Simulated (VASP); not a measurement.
Calculation: PBE GGA, VASP's PBE PAW potentials (set 64) (plane waves; VASP).

VASP input:

**KPOINTS**
```
kpoints
0
G
 7 7 2
```

POSCAR:
```
SiC
1.0
  1.5469285383  -2.6793589085   0.0000000000
  1.5469285383   2.6793589085   0.0000000000
  0.0000000000   0.0000000000  10.1222674250
Si C
4 4
Cart
  3.0938570766   0.0000000000   0.0031061666
  1.5469285383   2.6793589085   5.0642398791
  1.5469285383  -0.8931214224   7.5942712087
  1.5469285383   0.8931214224   2.5331374962
  1.5469285383  -2.6793589085   8.2286113127
  1.5469285383   2.6793589085   3.1674776002
  1.5469285383  -0.8931214224   5.6902066187
  1.5469285383   0.8931214224   0.6290729062
```

INCAR:
```
IBRION = 2   ! conjugate gradients
EDIFF = 1E-6   ! SCF stop (eV)
LCHARG = .FALSE.
SYSTEM = SiC
LASPH = .TRUE.
ISIF = 3   ! ions, shape and volume
NSW = 60   ! most ionic steps
ISMEAR = 0   ! Gaussian
LWAVE = .FALSE.
SIGMA = 0.05
GGA = PE
PREC = Accurate
LREAL = .FALSE.   ! projection in real space or not
ALGO = Normal
NELM = 100
ENCUT = 480
EDIFFG = -0.02   ! ionic stop
```

POTCAR, in this order: Si C (PBE.64 set). Program: vasp_std.

Output

**OSZICAR**
```
       N       E                     dE             d eps       ncg     rms          rms(c)
DAV:   1     0.847263954271E+02    0.84726E+02   -0.13997E+04   672   0.126E+03
DAV:   2    -0.604933563947E+02   -0.14522E+03   -0.13768E+03   944   0.218E+02
DAV:   3    -0.674041355826E+02   -0.69108E+01   -0.68829E+01   827   0.489E+01
DAV:   4    -0.675131463412E+02   -0.10901E+00   -0.10883E+00   835   0.690E+00
DAV:   5    -0.675158602566E+02   -0.27139E-02   -0.27132E-02   807   0.102E+00    0.173E+01
DAV:   6    -0.604512379358E+02    0.70646E+01   -0.24276E+01   777   0.236E+01    0.768E+00
DAV:   7    -0.602738330230E+02    0.17740E+00   -0.16969E+00   926   0.663E+00    0.338E+00
DAV:   8    -0.602450527658E+02    0.28780E-01   -0.98960E-02   782   0.182E+00    0.857E-01
DAV:   9    -0.602438265968E+02    0.12262E-02   -0.12541E-02   797   0.693E-01    0.165E-01
DAV:  10    -0.602443591642E+02   -0.53257E-03   -0.13557E-03   862   0.209E-01    0.718E-02
DAV:  11    -0.602444178054E+02   -0.58641E-04   -0.20681E-04   787   0.973E-02    0.170E-02
DAV:  12    -0.602444203353E+02   -0.25299E-05   -0.84725E-06   846   0.186E-02    0.536E-03
DAV:  13    -0.602444213775E+02   -0.10422E-05   -0.55416E-07   541   0.507E-03    0.206E-03
DAV:  14    -0.602444214090E+02   -0.31428E-07   -0.50370E-08   501   0.144E-03
   1 F= -.60244421E+02 E0= -.60244421E+02  d E =-.602444E+02
       N       E                     dE             d eps       ncg     rms          rms(c)
DAV:   1    -0.602445421293E+02   -0.12075E-03   -0.15028E-02   757   0.852E-01    0.688E-02
DAV:   2    -0.602444726322E+02    0.69497E-04   -0.41732E-04   832   0.134E-01    0.359E-02
DAV:   3    -0.602444339557E+02    0.38677E-04   -0.79455E-05   797   0.575E-02    0.916E-03
DAV:   4    -0.602444320972E+02    0.18585E-05   -0.14825E-05   827   0.229E-02    0.473E-03
DAV:   5    -0.602444317118E+02    0.38532E-06   -0.63122E-07   476   0.553E-03
   2 F= -.60244432E+02 E0= -.60244432E+02  d E =-.103029E-04
       N       E                     dE             d eps       ncg     rms          rms(c)
DAV:   1    -0.602445090713E+02   -0.76974E-04   -0.33368E-03   757   0.401E-01    0.326E-02
DAV:   2    -0.602444946901E+02    0.14381E-04   -0.92322E-05   832   0.633E-02    0.171E-02
DAV:   3    -0.602444872033E+02    0.74868E-05   -0.17557E-05   802   0.270E-02    0.438E-03
DAV:   4    -0.602444870711E+02    0.13215E-06   -0.31648E-06   639   0.108E-02
   3 F= -.60244487E+02 E0= -.60244487E+02  d E =-.656622E-04
```

OUTCAR:
```
------------------------ aborting loop because EDIFF is reached ----------------------------------------
  FORCE on cell =-STRESS in cart. coord.  units (eV):
  Direction    XX          YY          ZZ          XY          YZ          ZX
  --------------------------------------------------------------------------------------
  Total       -0.0031552     -0.0031552     -0.0063290      0.0000000     -0.0000000      0.0000000
  in kB       -0.0602093     -0.0602093     -0.1207731      0.0000000     -0.0000000      0.0000000
  external PRESSURE =      -0.0803973 kB  Pullay stress =       0.0000000 kB
  volume of cell :       83.96
      direct lattice vectors                 reciprocal lattice vectors
     1.546993609 -2.679471614  0.000000000     0.323207541 -0.186603955  0.000000000
     1.546993609  2.679471614  0.000000000     0.323207541  0.186603955  0.000000000
     0.000000000  0.000000000 10.127683410     0.000000000  0.000000000  0.098739263
  FREE ENERGIE OF THE ION-ELECTRON SYSTEM (eV)
  ---------------------------------------------------
  free  energy   TOTEN  =       -60.2444870711 eV

  energy  without entropy=      -60.2444870711  energy(sigma->0) =      -60.24448707

 reached required accuracy - stopping structural energy minimisation
```
(Selected blocks of OUTCAR.)

File CONTCAR:
```
SiC
   1.00000000000000
     1.5469936086463965   -2.6794716136566858    0.0000000000000000
     1.5469936086463965    2.6794716136566858    0.0000000000000000
     0.0000000000000000    0.0000000000000000   10.1276834096892312
  Si              C
     4     4
Direct
     0.0000000000000000    0.0000000000000000    0.0003203969144747
     0.0000000000000000    0.0000000000000000    0.5003203969144747
     0.6666669999999968    0.3333330000000032    0.7502774064121789
     0.3333330000000032    0.6666669999999968    0.2502774064121790
     0.0000000000000000    0.0000000000000000    0.8128576923737683
     0.0000000000000000    0.0000000000000000    0.3128576923737682
     0.6666669999999968    0.3333330000000032    0.5621745042995790
     0.3333330000000032    0.6666669999999968    0.0621745042995791
```

The compound is SiC in the 4h structure. This run relaxes it. Symmetry was kept, so distortions that lower it aren't found. The start is the result of an earlier pass.
